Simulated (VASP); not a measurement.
# GeBr4 (R-3m) in VASP: relaxation of cell and atoms with PBE

Aim: the relaxation of cell and atoms of GeBr4 with PBE.

All numbers are computed with VASP 6.6.1; they aren't measurements. Logs are shortened: lines on timing, memory, paths and dates and some standing lists are left out, and cuts for length are marked.

## Step 1: The cell of the first run

Symmetry: R-3m, No. 166, trigonal system. The conventional cell has a = 6.249 Å, b = 6.249 Å, c = 14.263 Å, α = 90.00°, β = 90.00°, γ = 120.00°. Within 3.9 Å of Ge (site symmetry -3m) lie 6 Br at 2.98 Å. Br (site symmetry 2/m) has 2 Ge at 2.98 Å and 6 Br at 3.12 Å within 3.9 Å. Within 4.1 Å of Br (site symmetry -3m) lie 6 Br at 3.12 Å.

The cell was generated, and may not be a known phase.

## Step 2: Relaxation of cell and atoms, PBE

The input, INCAR:

```
PREC = Accurate
ENCUT = 500
EDIFF = 1E-7
ISMEAR = 0
SIGMA = 0.15
LREAL = F
LASPH = T
NELM = 120
ALGO = Normal
ISIF = 3
LWAVE = F
LCHARG = F
GGA = PE
IBRION = 2
NSW = 36
EDIFFG = -0.08
GGA_COMPAT = F
NELMIN = 4
```

The input, KPOINTS:

```
regular mesh
0
Gamma
  3 3 3
```

The input, POSCAR:

```
GeBr4
1.0
    3.1245557600      1.8039631100      4.7542214000
   -3.1245557600      1.8039631100      4.7542214000
    0.0000000000     -3.6079262200      4.7542214000
Ge Br
1 4
Direct
    0.5000000000      0.5000000000      0.5000000000
    0.5000000000      0.5000000000      0.0000000000
    0.0000000000      0.5000000000      0.5000000000
    0.5000000000      0.0000000000      0.5000000000
    0.0000000000      0.0000000000      0.0000000000
```

Potentials or basis: VASP PAW PBE potentials, release 64 (Ge_d, Br).

On the command line:

```bash
$ cat potpaw_PBE.64/Ge_d/POTCAR potpaw_PBE.64/Br/POTCAR > POTCAR
$ mpirun -np 1 vasp_std > vasp.out
```

OUTCAR:

```text
PREC = Accurate
   ENCUT = 500
   EDIFF = 1E-7
   ISMEAR = 0
   LREAL = F
   LASPH = T
   NELM = 120
   ISIF = 3
   GGA = PE
   IBRION = 2
   NSW = 36
   EDIFFG = -0.08
   NELMIN = 4

 ion  position               nearest neighbor table
   1  0.500  0.500  0.500-
   2  0.500  0.500  0.000-
   3  0.000  0.500  0.500-
   4  0.500  0.000  0.500-
   5  0.000  0.000  0.000-

  LATTYP: Found a trigonal (rhomboedric) cell.
 ALAT       =     5.9682286082
 COS(alpha) =     0.4518295074

  Lattice vectors:

 A1 = (   3.1245557600,   1.8039631100,   4.7542214000)
 A2 = (  -3.1245557600,   1.8039631100,   4.7542214000)
 A3 = (   0.0000000000,  -3.6079262200,   4.7542214000)

Analysis of symmetry for initial positions (statically):
=====================================================================
 Subroutine PRICEL returns:
 Original cell was already a primitive cell.

 Routine SETGRP: Setting up the symmetry group for a
 trigonal (rhombohedral) supercell.

 Subroutine GETGRP returns: Found 12 space group operations
 (whereof 12 operations were pure point group operations)
 out of a pool of 12 trial point group operations.

The static configuration has the point symmetry D_3d.

Analysis of symmetry for dynamics (positions and initial velocities):
=====================================================================
 Subroutine PRICEL returns:
 Original cell was already a primitive cell.

 Routine SETGRP: Setting up the symmetry group for a
 trigonal (rhombohedral) supercell.

 Subroutine GETGRP returns: Found 12 space group operations
 (whereof 12 operations were pure point group operations)
 out of a pool of 12 trial point group operations.

The dynamic configuration has the point symmetry D_3d.

 Subroutine INISYM returns: Found 12 space group operations
 (whereof 12 operations are pure point group operations),
 and found     1 'primitive' translations

----------------------------------------------------------------------------------------

                                     Primitive cell

  volume of cell :     160.7854

  direct lattice vectors                    reciprocal lattice vectors
     3.124555760  1.803963110  4.754221400     0.160022748  0.092389177  0.070113128
    -3.124555760  1.803963110  4.754221400    -0.160022748  0.092389177  0.070113128
     0.000000000 -3.607926220  4.754221400     0.000000000 -0.184778354  0.070113128

  length of vectors
     5.968228608  5.968228608  5.968228609     0.197633223  0.197633223  0.197633223

  position of ions in fractional coordinates (direct lattice)
     0.500000000  0.500000000  0.500000000
     0.500000000  0.500000000  0.000000000
     1.000000000  0.500000000  0.500000000
     0.500000000  1.000000000  0.500000000
     0.000000000  0.000000000  0.000000000

  ion indices of the primitive-cell ions
   primitive index   ion index
                 1           1
                 2           2
                 3           3
                 4           4
                 5           5

----------------------------------------------------------------------------------------

 KPOINTS: regular mesh

Automatic generation of k-mesh.
 Grid dimensions read from file:
 generate k-points for:    3    3    3

 Generating k-lattice:

  Cartesian coordinates                     Fractional coordinates (reciprocal lattice)
     0.053340916  0.030796392  0.023371043     0.333333333 -0.000000000 -0.000000000
    -0.053340916  0.030796392  0.023371043    -0.000000000  0.333333333 -0.000000000
     0.000000000 -0.061592785  0.023371043    -0.000000000 -0.000000000  0.333333333

  Length of vectors
     0.065877741  0.065877741  0.065877741

  Shift w.r.t. Gamma in fractional coordinates (k-lattice)
     0.000000000  0.000000000  0.000000000

 Subroutine IBZKPT returns following result:
 ===========================================

 Found      6 irreducible k-points:

 Following reciprocal coordinates:
            Coordinates               Weight
  0.000000  0.000000  0.000000      1.000000
  0.333333  0.000000  0.000000      6.000000
  0.333333  0.333333  0.000000      6.000000
 -0.333333  0.333333  0.000000      6.000000
  0.333333  0.333333  0.333333      2.000000
 -0.333333  0.333333  0.333333      6.000000
   k-points           NKPTS =      6   k-points in BZ     NKDIM =      6   number of bands    NBANDS=     25
   number of dos      NEDOS =    301   number of ions     NIONS =      5
   total plane-waves  NPLWV = 110592
   dimension x,y,z NGX =    48 NGY =   48 NGZ =   48
   dimension x,y,z NGXF=    96 NGYF=   96 NGZF=   96
   ions per type =               1   4
   NGX,Y,Z   is equivalent  to a cutoff of  13.37, 13.37, 13.37 a.u.
   NGXF,Y,Z  is equivalent  to a cutoff of  26.74, 26.74, 26.74 a.u.
 SYSTEM =  unknown system
   PREC   = accura    normal or accurate (medium, high low for compatibility)
   ISTART =      0    job   : 0-new  1-cont  2-samecut
   ICHARG =      2    charge: 1-file 2-atom 10-const
   ISPIN  =      1    spin polarized calculation?
   LNONCOLLINEAR =      F non collinear calculations
   LSORBIT =      F    spin-orbit coupling
   LASPH  =      T    aspherical Exc in radial PAW
   ENCUT  =  500.0 eV  36.75 Ry    6.06 a.u.  10.88 10.88 10.88*2*pi/ulx,y,z
   NELM   =    120;   NELMIN=  4; NELMDL= -5     # of ELM steps
   EDIFF  = 0.1E-06   stopping-criterion for ELM
   LREAL  =      F    real-space projection
   EDIFFG = -.8E-01   stopping-criterion for IOM
   NSW    =     36    number of steps for IOM
   IBRION =      2    ionic relax: 0-MD 1-quasi-New 2-CG
   NFREE  =      1    steps in history (QN), initial steepest desc. (CG)
   ISIF   =      3    stress and relaxation
   ISYM   =      2    0-nonsym 1-usesym 2-fastsym
   POTIM  = 0.5000    time-step for ionic-motion
   TEBEG  =    0.0;   TEEND  =   0.0 temperature during run
   PSTRESS=    0.0 pullay stress
   NELECT =      42.0000    total number of electrons
   NUPDOWN=      -1.0000    fix difference up-down
   EMIN   =  10.00;   EMAX   =-10.00  energy-range for DOS
   EFERMI =   0.00;   METHOD = LEGACY
   ISMEAR =     0;   SIGMA  =   0.15  broadening in eV -4-tet -1-fermi 0-gaus
   EFERMI_NEDOS =   21; number of points for ismear=-14 and -15
   IALGO  =     38    algorithm
   IMIX   =      4    mixing-type and parameters
     AMIX     =   0.40;   BMIX     =  1.00
     AMIX_MAG =   1.60;   BMIX_MAG =  1.00
  volume/ion in A,a.u.               =      32.16       217.01
  Fermi-wavevector in a.u.,A,eV,Ry     =   1.046508  1.977613 14.900804  1.095178
  Thomas-Fermi vector in A             =   2.181349
   LORBIT       =      0    0 simple, 1 ext, 2 COOP (PROOUT), +10 PAW based schemes
   GGA     = PE    functional components
   LHFCALC =     F    Hartree Fock is set to
   AEXX    =    0.0000 exact exchange contribution
   IVDW    =     0    specifies the selected vdW correction
   LEPSILON=     F    determine dielectric tensor
   LRPA    =     F    only Hartree local field effects (RPA)
 conjugate gradient relaxation of ions
 non-spin polarized calculation
 Gauss-broadening in eV      SIGMA  =   0.15
  energy-cutoff  :      500.00
  volume of cell :      160.79
 maximum number of plane-waves:      4107
 NGX is ok and might be reduce to    48
   NGX = 21   NGY = 21   NGZ = 21

--------------------------------------- Ionic step        1  -------------------------------------------

 number of electron      41.9999992 magnetization

 Free energy of the ion-electron system (eV)
  ---------------------------------------------------
  ext. energy  EPLUGINS =         0.00000000
  ---------------------------------------------------
  free energy    TOTEN  =       -10.10151925 eV

  energy without entropy =      -10.06657982  energy(sigma->0) =      -10.08404953

------------------------ aborting loop because EDIFF is reached ----------------------------------------

  FORCE on cell =-STRESS in cart. coord.  units (eV):
  Direction    XX          YY          ZZ          XY          YZ          ZX
  --------------------------------------------------------------------------------------
  -------------------------------------------------------------------------------------
  Total        5.1752166      5.1752166     -7.2347867      0.0000000     -0.0000000     -0.0000000
  in kB       51.5694532     51.5694532    -72.0924405      0.0000000     -0.0000000     -0.0000000
  external PRESSURE =      10.3488220 kB  Pullay stress =       0.0000000 kB
[... 141 lines left out ...]
  energy  without entropy=      -11.1330637846  energy(sigma->0) =      -11.15362990

--------------------------------------- Ionic step        5  -------------------------------------------

 number of electron      41.9999992 magnetization

 E-fermi :  -0.3650     XC(G=0):  -7.9838

 val. band max:       -0.4651460263   @ k =  -0.3333   0.3333   0.3333
 cond. band min:      -0.0922798682   @ k =  -0.3333   0.3333   0.3333
 fundamental gap:      0.3728661582
 Fermi energy:        -0.3649730671

 k-point     1 :       0.0000    0.0000    0.0000
  band No.  band energies     occupation
      1     -24.6406      2.00000
      2     -24.6406      2.00000
      3     -24.6292      2.00000
      4     -24.6292      2.00000
      5     -24.6194      2.00000
      6     -14.6475      2.00000
[... 232 lines left out ...]
  energy  without entropy=      -11.2284683700  energy(sigma->0) =      -11.24892698

--------------------------------------- Ionic step        7  -------------------------------------------

 number of electron      42.0000011 magnetization

 Free energy of the ion-electron system (eV)
  ---------------------------------------------------
  ext. energy  EPLUGINS =         0.00000000
  ---------------------------------------------------
  free energy    TOTEN  =       -11.27579166 eV

  energy without entropy =      -11.23572047  energy(sigma->0) =      -11.25575607

 E-fermi :   0.3105     XC(G=0):  -8.3754

 val. band max:        0.2365064360   @ k =  -0.3333   0.3333   0.3333
 cond. band min:       0.5399669376   @ k =  -0.3333   0.3333   0.3333
 fundamental gap:      0.3034605017
 Fermi energy:         0.3105289763

 k-point     1 :       0.0000    0.0000    0.0000
  band No.  band energies     occupation
      1     -23.8069      2.00000
      2     -23.8069      2.00000
      3     -23.7952      2.00000
      4     -23.7952      2.00000
      5     -23.7855      2.00000
      6     -14.3519      2.00000
[... 189 lines left out ...]
  FREE ENERGIE OF THE ION-ELECTRON SYSTEM (eV)
  ---------------------------------------------------
  free  energy   TOTEN  =       -11.2757916636 eV

  energy  without entropy=      -11.2357204672  energy(sigma->0) =      -11.25575607

 reached required accuracy - stopping structural energy minimisation
```

Wall time 3.5 min (1 thread of Intel Xeon (Emerald Rapids), shared host); peak memory 0.33 GiB.

Results:

```
Free energy                           : -11.2758 eV
Relaxed volume                        : 30.74 Å³/atom
Relaxed cell                          : a = 5.464 Å, b = 5.464 Å, c = 5.464 Å, α = 77.96°, β = 77.96°, γ = 77.96°
Space group after relaxing (to 0.1 Å) : R-3m (No. 166)
Energy gained by relaxing             : 234.9 meV/atom
Ionic steps                           : 7
Pressure after relaxing               : 0.1 GPa
Band gap on the k mesh                : zero (bands 21 and 22 overlap by 0.64 eV)
```

Step by step:
| step | energy change (eV) | largest force (eV/Å) | pressure (GPa) | volume (Å³) |
| --- | --- | --- | --- | --- |
| 1 | 0.0000 | 0.0000 | 1.03 | 160.79 |
| 2 | -0.7359 | 0.0000 | -0.94 | 164.87 |
| 3 | -1.0448 | 0.0000 | -1.70 | 167.40 |
| 4 | -1.0727 | 0.0000 | -1.77 | 167.74 |
| 5 | -1.0806 | 0.0000 | -1.79 | 167.86 |
| 6 | -1.1679 | 0.0000 | -0.46 | 157.06 |
| 7 | -1.1743 | 0.0000 | 0.07 | 153.68 |

Final structure:
```
CELL_PARAMETERS angstrom
3.43714 1.98443 3.75516
-3.43714 1.98443 3.75516
0.00000 -3.96887 3.75516
ATOMIC_POSITIONS crystal
Ge 0.50000 0.50000 0.50000
Br 0.50000 0.50000 0.00000
Br 0.00000 0.50000 0.50000
Br 0.50000 0.00000 0.50000
Br 0.00000 0.00000 0.00000
```

Levels at points of the mesh, in eV from the Fermi level:
| k point | band 19 | band 20 | band 21 | band 22 | band 23 | band 24 |
| --- | --- | --- | --- | --- | --- | --- |
| (0.00, 0.00, 0.00) | -0.55 | -0.48 | 0.54 | 0.54 | 5.87 | 6.28 |

Caveat: the k points lie up to 0.40 Å⁻¹ apart in the final cell, too coarse for converged energies and pressures of a metal.

The gap in the log of VASP goes by the Fermi energy; the results here count the filled bands.